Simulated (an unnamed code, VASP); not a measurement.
## Cross-check of TeMoS between VASP and the unnamed code

One calculation is typed for both programs; each brings its own data sets. How far apart do they land? The structure shown is the start of the unnamed-code relaxation below; VASP solves that cell, so the two are compared at the walk's first step.

Method: plane waves, with VASP 6.6.1 beside it; PBE with D3(BJ), in the unnamed code.

### Step 1. The starting structure

The cell holds 6 atoms: 2 Mo, 2 S and 2 Te. Cell: a = 3.368 Å, b = 3.368 Å, c = 46.700 Å, α = 90.0°, β = 90.0°, γ = 120.0°. Vacuum lies along c.

### Step 2. The unnamed code: relaxation, PBE with D3(BJ)

The unnamed code runs on its PAW soft_1 files.

The two programs are compared at the cell with which this relaxation starts, whose forces are those of its first step.

Input file input.yaml:

```yaml
crystal:
  lattice:
    - [3.3675, 0.0, 0.0]
    - [-1.68375, 2.9163405472, 0.0]
    - [0.0, 0.0, 46.7]
  atoms:
    - { symbol: Mo, position: [0.3333333333, 0.6666666667, 0.4316916488] }
    - { symbol: S, position: [0.6666666667, 0.3333333333, 0.4678800857] }
    - { symbol: Te, position: [0.6666666667, 0.3333333333, 0.395503212] }
    - { symbol: Mo, position: [0.3333333333, 0.6666666667, 0.5683083512] }
    - { symbol: S, position: [0.6666666667, 0.3333333333, 0.5321199143] }
    - { symbol: Te, position: [0.6666666667, 0.3333333333, 0.604496788] }
  periodic: [true, true, false]
kpoints:
  mp_grid: { grid: [9, 9, 1] }
hamiltonian:
  xc: pbe
  dispersion: d3bj
  pseudopotentials: { kind: paw, paw: { folder: soft_1 } }
scf:
  occupations: { method: fermi_dirac, width: 0.02 }
relax:
  f_tol: 0.01
  max_steps: 100
  cell: {}
output:
  write_density: true
  write_potential: true
  elf: true
  volumetric_format: npy
```

Launch:

```sh
$ dft run input.yaml --threads 8 --pin off --max-ram 17510MiB --backend cpu --events-out ev --progress --plain --runs-dir out
```

Numbers of over 12 decimals in the logs are rounded to 6 here.

What it wrote:

```text
Engine: dft, aarch64-unknown-linux-gnu
Pseudopotentials: kind: paw
Pseudopotential: Mo, paw, valence charge 14, recommended cutoff 420 eV (normal), soft_1/Mo.paw
Pseudopotential: S, paw, valence charge 6, recommended cutoff 420 eV (normal), soft_1/S.paw
Pseudopotential: Te, paw, valence charge 16, recommended cutoff 420 eV (normal), soft_1/Te.paw
Functional definition: PBE
  parameter kappa = 0.804
  parameter beta = 0.066725
  exchange = pbe_x(kappa = kappa, mu = beta*pi^2/3)
  correlation = pbe_c(beta = beta)
Crystal: 6 atoms, lattice volume = 458.630 Å³
Basis set: ecut = 420 eV, 9025 PW (Γ), exchange–correlation on 48×48×640 points (8 copies of the dense FFT grid, shifted against one another)
Bands: 44, of which v1, the nominal top of the filled ones, is band 36 counted from 1 (35 counted from 0)
Symmetry: 12 space group operations
Space group: P-6m2 (ITA 187), of the structure as read, at distance tolerance 7.7e-5 Å
k-points: 12 of 81 (time reversal used)
Non-local potential: Mo, projectors of the file, l = 0: 3, l = 1: 2, l = 2: 2, l = 3: 1
Non-local potential: S, projectors of the file, l = 0: 2, l = 1: 2, l = 2: 1
Non-local potential: Te, projectors of the file, l = 0: 2, l = 1: 2, l = 2: 2, l = 3: 1
PAW form: soft (Blöchl's): semilocal exchange-correlation on the pseudo side does not see the compensation charge
PAW one-centre angular grid: Mo, 590 points (default); XC on 64 Gauss nodes
PAW one-centre angular grid: S, 110 points (default); XC on 64 Gauss nodes
PAW one-centre angular grid: Te, 590 points (default); XC on 64 Gauss nodes
Initial density: superposition of atomic densities (neutral atoms: chi_scale 0, normalization atom)
Initial wavefunctions: pseudopotential atomic-orbital guess
Functional: x = pbe(κ = 0.804, μ = 0.219515), c = pbe(β = 0.066725)
SCF iter   1: F=—  HF=-25682.577512 eV  |F-HF|=—  |Δ(HF+E_count)|=         —  Δρ=3.60e-2  dr2=1.08e1  ethr=3.10e-3  ⟨swp⟩=20.8  Hψ=4110  notcnv=0
preconditioner: auto → Resta (q_TF=auto, 2.004 Å⁻¹)  ε∞=2.7  [insulator: Δε(μ)=1.062 eV  Ē_g=7.884 eV  σ=0.020 eV  W_gap=1.00  n_scr=28 (ndim 8)  ℏωp=10.4 eV  f_vac=0.698  D(μ)=0.00/eV (n_scr^D=0)  ε∞_Penn≈2.7  vacuum switching on, ρ_ref=4.5e-3 e/Å³]
SCF iter   2: F=—  HF=-25682.308891 eV  |F-HF|=—  |Δ(HF+E_count)|=   2.69e-1  Δρ=3.14e-2  dr2=2.05e1  ethr=3.10e-3  ⟨swp⟩=4.5  Hψ=1422  notcnv=0  defer=34
preconditioner: auto → LDOS  [metal: Δε(μ)=0.036 eV  Ē_g=7.052 eV  σ=0.020 eV  W_gap=0.42  n_scr=28 (ndim 8)  ℏωp=10.4 eV  f_vac=0.698  D(μ)=2.88/eV (n_scr^D=14)  β→1.0]
SCF iter   3: F=—  HF=-25680.566095 eV  |F-HF|=—  |Δ(HF+E_count)|=    1.74e0  Δρ=7.68e-3  dr2=5.85e-1  ethr=3.10e-3  ⟨swp⟩=4.2  Hψ=1157  notcnv=0  defer=29
SCF iter   4: F=—  HF=-25681.004791 eV  |F-HF|=—  |Δ(HF+E_count)|=   4.39e-1  Δρ=9.74e-3  dr2=5.57e0  ethr=8.13e-4  ⟨swp⟩=5.7  Hψ=1449  notcnv=0  defer=27  recentre
SCF iter   5: F=—  HF=-25680.511657 eV  |F-HF|=—  |Δ(HF+E_count)|=   4.93e-1  Δρ=2.87e-3  dr2=9.36e-2  ethr=8.13e-4  ⟨swp⟩=5.2  Hψ=1307  notcnv=0  defer=34
SCF iter   6: F=—  HF=-25680.508155 eV  |F-HF|=—  |Δ(HF+E_count)|=   3.50e-3  Δρ=7.03e-4  dr2=3.72e-3  ethr=1.30e-4  ⟨swp⟩=3.0  Hψ=895  notcnv=0  defer=36
SCF iter   7: F=—  HF=-25680.508838 eV  |F-HF|=—  |Δ(HF+E_count)|=   6.83e-4  Δρ=2.26e-4  dr2=1.70e-4  ethr=5.17e-6  ⟨swp⟩=3.6  Hψ=1137  notcnv=0  defer=36
SCF iter   8: F=—  HF=-25680.509052 eV  |F-HF|=—  |Δ(HF+E_count)|=   2.14e-4  Δρ=4.75e-5  dr2=8.64e-6  ethr=2.37e-7  ⟨swp⟩=3.2  Hψ=1004  notcnv=0  defer=36
SCF iter   9: F=—  HF=-25680.508962 eV  |F-HF|=—  |Δ(HF+E_count)|=   8.97e-5  Δρ=9.23e-6  dr2=3.02e-7  ethr=1.20e-8  ⟨swp⟩=3.5  Hψ=1143  notcnv=0  defer=36
SCF iter  10: F=-25680.508963 eV  HF=-25680.508963 eV  |F-HF|=1.13e-9  |Δ(HF+E_count)|=   9.75e-7  Δρ=1.55e-6  dr2=1.89e-8  ethr=1.39e-10  ⟨swp⟩=16.0  Hψ=5250  notcnv=0
SCF 1 converged in 10 iterations: F = -25680.508963 eV  dr2 = 1.89e-8
  greatest PAW one-centre occupation: 0.999 electrons in one spin orbital (limit 2), on the Mo atom at site 3 (counted from 0), in its partial waves of l = 0
relax step   1: F+E_penalty+E_count = -25680.50896328 eV  Δ(F+E_penalty+E_count) = +0.000e0 eV  max|allowed force component| = 5.276e0 eV/Å  Δτ_max = 0.0000 Å  P = +0.694 N/m  Ω = 458.630 Å³  fix = [c, alpha, beta]  reactions: c +0.000 N/m  (10 SCF iters, dr2 threshold 1.00e-7 eV, accepted)
Crystal: 6 atoms, lattice volume = 458.921 Å³
Initial density: handed on by an earlier stage of this run
Initial wavefunctions: those handed on with the density
[...]
SCF iter   1: F=—  HF=-25681.565766 eV  |F-HF|=—  |Δ(HF+E_count)|=         —  Δρ=8.21e-3  dr2=7.08e-1  ethr=9.74e-4  ⟨swp⟩=2.0  Hψ=3628  notcnv=0
[...]
Initial wavefunctions: pseudopotential atomic-orbital guess (no wavefunctions were taken with the density)
iter 1 solved again at ethr=1.22e-7 eV; its pass at ethr=3.10e-3 eV (dr2=8.76e-5 eV) is discarded
SCF iter   1: F=—  HF=-25681.735076 eV  |F-HF|=—  |Δ(HF+E_count)|=         —  Δρ=1.74e-5  dr2=2.79e-7  ethr=1.22e-7  ⟨swp⟩=6.9  Hψ=6275  notcnv=0
SCF iter   2: F=—  HF=-25681.735032 eV  |F-HF|=—  |Δ(HF+E_count)|=   4.49e-5  Δρ=8.19e-6  dr2=5.41e-8  ethr=3.88e-10  ⟨swp⟩=4.4  Hψ=1501  notcnv=0
SCF iter   3: F=—  HF=-25681.735032 eV  |F-HF|=—  |Δ(HF+E_count)|=   8.02e-8  Δρ=2.24e-6  dr2=7.47e-8  ethr=7.52e-11  ⟨swp⟩=2.8  Hψ=1052  notcnv=0
SCF iter   4: F=—  HF=-25681.735032 eV  |F-HF|=—  |Δ(HF+E_count)|=  5.68e-10  Δρ=1.20e-6  dr2=2.59e-8  ethr=7.52e-11  ⟨swp⟩=2.9  Hψ=807  notcnv=0
SCF iter   5: F=—  HF=-25681.735032 eV  |F-HF|=—  |Δ(HF+E_count)|=  5.71e-10  Δρ=4.51e-7  dr2=1.91e-9  ethr=3.60e-11  ⟨swp⟩=2.1  Hψ=752  notcnv=0
SCF iter   6: F=—  HF=-25681.735032 eV  |F-HF|=—  |Δ(HF+E_count)|=  7.35e-10  Δρ=2.11e-7  dr2=4.18e-10  ethr=2.65e-12  ⟨swp⟩=3.6  Hψ=940  notcnv=0
SCF iter   7: F=—  HF=-25681.735032 eV  |F-HF|=—  |Δ(HF+E_count)|=  1.09e-10  Δρ=6.72e-8  dr2=1.71e-11  ethr=1.00e-12  ⟨swp⟩=2.2  Hψ=759  notcnv=0
SCF iter   8: F=-25681.735032 eV  HF=-25681.735032 eV  |F-HF|=5.46e-11  |Δ(HF+E_count)|=  3.64e-12  Δρ=3.24e-8  dr2=8.62e-12  ethr=1.00e-12  ⟨swp⟩=12.1  Hψ=3708  notcnv=0
SCF 8 converged in 8 iterations: F = -25681.735032 eV  dr2 = 8.62e-12
relax step   8: F+E_penalty+E_count = -25681.73503159 eV  Δ(F+E_penalty+E_count) = +6.017e-4 eV  max|allowed force component| = 1.174e-3 eV/Å  Δτ_max = 0.0000 Å  P = +0.005 N/m  Ω = 447.281 Å³  fix = [c, alpha, beta]  reactions: c +0.000 N/m  stress off target by 5.29e-3 N/m on what of the cell is left free  SCF on the basis re-selected at this cell (its energy is not comparable with the rows above)  (8 SCF iters)
basis re-selected at this cell: Δ(F+E_penalty+E_count) = +6.017e-4 eV, ΔP = -0.000 N/m vs the last step (what re-selecting the basis moved, of the pressure what is left beyond the Pulay correction that the steps carried, after the strain that the cell walked since its last selection, with what the two solves' SCF thresholds leave and, on support functions, any second-order correction that the steps lacked; it is no m [...]
WARN: The input density's exchange-correlation potential varies sharply where the density is thin. Do not read a vacuum level from v_tot or v_xc, or from such a field of the output density. On a cell that repeats whose density bears no net charge and no dipole along the vacuum's axis use v_es (v_loc + v_h of the components); under efield.dipole_correction with no amplitude use v_es + v_field, which holds any external [...]
SCF converged after 8 iterations
Free energy (F): -25681.735032 eV
Harris-Foulkes:  -25681.735032 eV  (|F-HF|=5.46e-11)
Internal energy: -25681.735032 eV  (E = F + TS)
E sigma→0 (E₀):  -25681.735032 eV
Entropy (-TS):   -0.000000 eV (-0.000 meV/atom)
Fermi energy:    -3.578281 eV
--- Per-component energies (eV) ---
  E_band       = -1894.464581
  E_kinetic    = 1402.711816
  E_local      = -351381.185639  (includes V_loc(G=0)·N_el)
  E_nonlocal   = 499.776851
  E_hartree    = 174763.484566
  E_xc         = -775.715476
  E_vxc        = -809.518147  (∫ρ·V_xc dr)
  E_paw        = -16984.943335  (= ΣΔE_a)
  E_vpaw       = -1133.218278  (= ΣTr[D̂ρ^β])
  E_aug_tail   = 0.000273  (compensation charges beyond the density's cutoff)
  E_ewald      = 166796.538590
  E_disp       = -2.402677  (pairwise vdW)
  E_smearing   = -0.000000  (= −TS)
  E_closure    = 0.000000  (closes the sum)
  Σ components = -25681.735032   (vs F -25681.735032, Δ=0.00e0)
--- Forces (eV/Å), atoms counted from 1 ---
  atom   1  Mo     0.00000000     0.00000000    -0.00117438
  atom   2  S      0.00000000    -0.00000000     0.00051993
  atom   3  Te    -0.00000000    -0.00000000    -0.00041969
  atom   4  Mo     0.00000000     0.00000000     0.00117438
  atom   5  S      0.00000000    -0.00000000    -0.00051993
  atom   6  Te    -0.00000000    -0.00000000     0.00041969
  max |Σ_I F_I| component: 5.55e-17 eV/Å
--- 2D stress c σ (N/m, compression-positive) ---
        0.005287       0.000000       0.000000
        0.000000       0.005287       0.000000
        0.000000       0.000000       0.000000
  P = ½ c Tr σ = 0.0053 N/m
--- Band table (eV; the first three rows and the last of 12) ---
  k-point 0: bands = [... 32 lower, -5.3434, -5.3434, -4.8122, -3.8505, -1.8630, -1.8630, -1.7648, -1.7648, ... 4 higher]
  k-point 1: bands = [... 32 lower, -5.4831, -5.4797, -4.8055, -4.0433, -2.1327, -1.9053, -1.7998, -1.7099, ... 4 higher]
  k-point 2: bands = [... 32 lower, -5.5459, -5.5449, -5.1218, -4.6739, -2.9685, -2.8517, -2.1086, -2.0416, ... 4 higher]
  k-point 11: bands = [... 32 lower, -6.7109, -6.3097, -4.7535, -4.7440, -3.2350, -3.2340, -2.3741, -2.1809, ... 4 higher]
  the weakly bound empty levels are not read free of the cell's end (no_gap_told)
--- Relaxed structure (7 steps of the walk, 7 accepted, 1 SCFs on fresh bases) ---
  F+E_penalty+E_count = -25681.73503159 eV   max|allowed force component| = 1.174e-3 eV/Å   (the final SCF, on the basis selected at the relaxed cell)
  cell:  # Å, volume = 447.2811 Å³
    - [3.325573, 0.0, 0.0]
    - [-1.662787, 2.880031, 0.0]
    - [0.0, 0.0, 46.7]
  atoms:
    - { symbol: Mo, position: [0.333333, 0.666667, 0.431213] }
    - { symbol: S, position: [0.666667, 0.333333, 0.462817] }
    - { symbol: Te, position: [0.666667, 0.333333, 0.390289] }
    - { symbol: Mo, position: [0.333333, 0.666667, 0.568787] }
    - { symbol: S, position: [0.666667, 0.333333, 0.537183] }
    - { symbol: Te, position: [0.666667, 0.333333, 0.609711] }
```

Elapsed: 29 s, on 8 threads of Arm Neoverse V1, shared host; peak memory 1.3 GiB.

### Step 3. VASP: single point, PBE with D3(BJ), start cell, pair 1

The same cell, functional, mesh and smearing now go to VASP, with its own data sets.

Lines of VASP's logs that name or quote its potential files are left out.

Input file INCAR:

```
SYSTEM = TeMoS
PREC = Accurate
ENCUT = 400
EDIFF = 1E-06
NELM = 120
ISMEAR = -1
SIGMA = 0.02
LREAL = .FALSE.
ALGO = Normal
GGA = PE
IVDW = 12
NBANDS = 32
LASPH = .TRUE.
LORBIT = 11
LWAVE = .FALSE.
LCHARG = .FALSE.
ISIF = 2
LDIPOL = .TRUE.
IDIPOL = 3
DIPOL = 0.5 0.5 0.5
LVHAR = .TRUE.
GGA_COMPAT = .FALSE.
EFERMI = MIDGAP
NELMDL = -8
KPAR = 2
```

Input file POSCAR:

```
TeMoS
1.0
    3.3675000000      0.0000000000      0.0000000000
   -1.6837500000      2.9163410000      0.0000000000
    0.0000000000      0.0000000000     46.7000000000
Mo S Te
2 2 2
Direct
    0.3333332762      0.6666665524      0.4316916488
    0.3333332762      0.6666665524      0.5683083512
    0.6666667238      0.3333334476      0.4678800857
    0.6666667238      0.3333334476      0.5321199143
    0.6666667238      0.3333334476      0.3955032120
    0.6666667238      0.3333334476      0.6044967880
```

Input file KPOINTS:

```
Automatic mesh
0
Gamma
9 9 1
0 0 0
```

PAW data sets: Mo_sv, S and Te (PBE family, release 64).

Launch:

```sh
$ mpirun -np 2 vasp_std
```

What it wrote:

```text
[banner, memory and clock lines left out]
running    2 mpi-ranks, on    1 nodes
 distrk:  each k-point on    1 cores,    2 groups
 distr:  one band on    1 cores,    1 groups

 POSCAR found type information on POSCAR MoS Te
 POSCAR found :  3 types and       6 ions
 LDA part: xc-table for (Slater+PW92), standard interpolation
 POSCAR, INCAR and KPOINTS ok, starting setup
 FFT: planning ... GRIDC
 FFT: planning ... GRID_SOFT
 FFT: planning ... GRID
 WAVECAR not read
 entering main loop
       N       E                     dE             d eps       ncg     rms          rms(c)
DAV:   1     0.352374806048E+03    0.35237E+03   -0.22841E+04  1056   0.102E+03
DAV:   2    -0.858826954939E+01   -0.36096E+03   -0.35466E+03  1080   0.254E+02
DAV:   3    -0.393049483222E+02   -0.30717E+02   -0.30429E+02   944   0.690E+01
DAV:   4    -0.402701691990E+02   -0.96522E+00   -0.95827E+00  1104   0.125E+01
DAV:   5    -0.402850092109E+02   -0.14840E-01   -0.14832E-01   960   0.159E+00
DAV:   6    -0.402853885473E+02   -0.37934E-03   -0.37929E-03  1112   0.232E-01
DAV:   7    -0.402853952101E+02   -0.66628E-05   -0.66626E-05   976   0.324E-02
DAV:   8    -0.402853954793E+02   -0.26915E-06   -0.26901E-06   864   0.532E-03    0.259E+01
DAV:   9    -0.390396233310E+02    0.12458E+01   -0.13545E+01   856   0.210E+01    0.120E+01
DAV:  10    -0.389423168487E+02    0.97306E-01   -0.12868E+01   904   0.174E+01    0.753E+00
DAV:  11    -0.381540473022E+02    0.78827E+00   -0.23056E+00   896   0.856E+00    0.303E+00
DAV:  12    -0.381796541166E+02   -0.25607E-01   -0.38001E-01   992   0.288E+00    0.159E+00
DAV:  13    -0.381603407022E+02    0.19313E-01   -0.13206E-01   920   0.196E+00    0.739E-01
DAV:  14    -0.381594394295E+02    0.90127E-03   -0.12887E-02   944   0.555E-01    0.516E-01
[...]
DAV:  22    -0.381588174622E+02   -0.37401E-04   -0.49481E-06   728   0.768E-03    0.341E-03
DAV:  23    -0.381588238617E+02   -0.63994E-05   -0.40350E-07   568   0.298E-03    0.122E-03
DAV:  24    -0.381588441372E+02   -0.20276E-04   -0.55188E-07   616   0.213E-03    0.136E-03
DAV:  25    -0.381588485039E+02   -0.43667E-05   -0.13099E-07   536   0.143E-03    0.119E-03
DAV:  26    -0.381588549929E+02   -0.64890E-05   -0.14214E-07   568   0.833E-04    0.494E-04
DAV:  27    -0.381588576513E+02   -0.26584E-05   -0.53920E-08   520   0.600E-04    0.285E-04
DAV:  28    -0.381588589270E+02   -0.12757E-05   -0.16331E-08   448   0.463E-04    0.246E-04
DAV:  29    -0.381588596896E+02   -0.76261E-06   -0.12851E-08   480   0.274E-04
   1 F= -.40564596E+02 E0= -.40564596E+02  d E =-.648908E-11
```

OUTCAR, selected parts (step 3):

```text
ion  position               nearest neighbor table
   1  0.333  0.667  0.432-   5 2.58   5 2.58   3 2.58   3 2.58   5 2.58   3 2.58
   2  0.333  0.667  0.568-   6 2.58   6 2.58   4 2.58   4 2.58   6 2.58   4 2.58
   3  0.667  0.333  0.468-   1 2.58   1 2.58   1 2.58
   4  0.667  0.333  0.532-   2 2.58   2 2.58   2 2.58
   5  0.667  0.333  0.396-   1 2.58   1 2.58   1 2.58
   6  0.667  0.333  0.604-   2 2.58   2 2.58   2 2.58

  LATTYP: Found a hexagonal cell.
 ALAT       =     3.3675000000
 C/A-ratio  =    13.8678544915

 Subroutine GETGRP returns: Found 12 space group operations
 (whereof 12 operations were pure point group operations)

The static configuration has the point symmetry D_3h.

 Found     12 irreducible k-points:

   k-points           NKPTS =     12   k-points in BZ     NKDIM =     12   number of bands    NBANDS=     32

   dimension x,y,z NGX =    24 NGY =   24 NGZ =  320
   dimension x,y,z NGXF=    48 NGYF=   48 NGZF=  640

   ENCUT  =  400.0 eV  29.40 Ry    5.42 a.u.   5.49  5.49 76.16*2*pi/ulx,y,z

   NELECT =      52.0000    total number of electrons

 k-points in reciprocal lattice and weights: Automatic mesh
   0.00000000  0.00000000  0.00000000       0.012
   0.11111111  0.00000000  0.00000000       0.074
   0.22222222  0.00000000  0.00000000       0.074
   0.33333333  0.00000000  0.00000000       0.074
   0.44444444  0.00000000  0.00000000       0.074
   0.11111111  0.11111111  0.00000000       0.074
   0.22222222  0.11111111  0.00000000       0.148
   0.33333333  0.11111111  0.00000000       0.148
   0.44444444  0.11111111  0.00000000       0.074
   0.22222222  0.22222222  0.00000000       0.074
   0.33333333  0.22222222  0.00000000       0.148
   0.33333333  0.33333333  0.00000000       0.025

 dipolmoment           0.000000      0.000000     -0.000000 electrons x Angstroem

 average (electrostatic) potential at core
       1 -83.0046       2 -83.0046       3 -92.7176       4 -92.7176       5 -95.6171
       6 -95.6171

 E-fermi :  -0.7154

 k-point     1 :       0.0000    0.0000    0.0000
  band No.  band energies     occupation
    ...
     22      -2.6055      2.00000
     23      -2.5679      2.00000
     24      -2.5679      2.00000
     25      -2.0235      2.00000
     26      -1.1945      2.00000
     27       0.3862      0.00000
     28       0.3862      0.00000
     29       0.6484      0.00000
     30       0.6484      0.00000
     31       2.7893      0.00000
    ...

 k-point     2 :       0.1111    0.0000    0.0000
  band No.  band energies     occupation
    ...
     22      -2.8017      2.00000
     23      -2.6568      2.00000
     24      -2.2127      2.00000
     25      -2.0113      2.00000
     26      -1.3565      2.00000
     27       0.1039      0.00000
     28       0.4235      0.00000
     29       0.5793      0.00000
     30       0.6922      0.00000
     31       1.8925      0.00000
    ...

 k-point     3 :       0.2222    0.0000    0.0000
  band No.  band energies     occupation
    ...
     22      -2.9421      2.00000
     23      -2.9140      2.00000
     24      -2.2846      2.00000
     25      -2.1931      2.00000
     26      -1.9051      2.00000
     27      -0.0932      0.00000
     28       0.3446      0.00000
     29       0.5854      0.00000
     30       0.5966      0.00000
     31       1.0829      0.00000
    ...

 Edisp (eV)   -2.40574

  Total       0.23538     0.23538     3.04442     0.00000     0.00000    -0.00000
  in kB       0.82227     0.82227    10.63538     0.00000     0.00000    -0.00000
  external pressure =        4.09 kB  Pullay stress =        0.00 kB

  energy-cutoff  :      400.00
  volume of cell :      458.63
      direct lattice vectors                 reciprocal lattice vectors
     3.367500000  0.000000000  0.000000000     0.296956199  0.171447715  0.000000000
    -1.683750000  2.916341000  0.000000000     0.000000000  0.342895430  0.000000000
     0.000000000  0.000000000 46.700000000     0.000000000  0.000000000  0.021413276

 POSITION                                       TOTAL-FORCE (eV/Angst)
 -----------------------------------------------------------------------------------
      0.00000      1.94423     20.16000        -0.000000      0.000000      5.307500
      0.00000      1.94423     26.54000         0.000000      0.000000     -5.307500
      1.68375      0.97211     21.85000         0.000000     -0.000000     -2.707707
      1.68375      0.97211     24.85000         0.000000     -0.000000      2.707707
      1.68375      0.97211     18.47000         0.000000     -0.000000     -2.972637
      1.68375      0.97211     28.23000        -0.000000     -0.000000      2.972637
 -----------------------------------------------------------------------------------
    total drift:                                0.000000      0.000783      0.000000

  FREE ENERGIE OF THE ION-ELECTRON SYSTEM (eV)
  ---------------------------------------------------
  free  energy   TOTEN  =       -40.5645958752 eV

  energy  without entropy=      -40.5645958752  energy(sigma->0) =      -40.56459588

 vacuum level on the upper side and lower side of the slab         3.486         3.486

 total charge
# of ion       s       p       d       tot
------------------------------------------
    1        2.269   6.174   3.971  12.414
    2        2.269   6.174   3.971  12.414
    3        1.374   2.249   0.000   3.622
    4        1.374   2.249   0.000   3.622
    5        1.385   2.073   0.092   3.550
    6        1.385   2.073   0.092   3.550
--------------------------------------------------
tot         10.054  20.992   8.125  39.172

[... 3 further parts left out ...]
```

This run has no spin polarisation, so a moment on Mo, if there is one, isn't seen.

(Continued in part 2 of 2.)

[Lines on the potential files, build, host, timing and source positions are cut from VASP's logs without a mark.]

[Logs are printed without paths, hosts, clocks, repeated set-up lines and the standing remarks that a program may print on its own settings, such as how far it seeks lower states.]

[Hosts, paths, dates, database ids (printed as entryN), source tags and the programs' standing remarks are cut or masked in the printed files.]

[VASP runs that did not converge can be left out without a line of their own.]
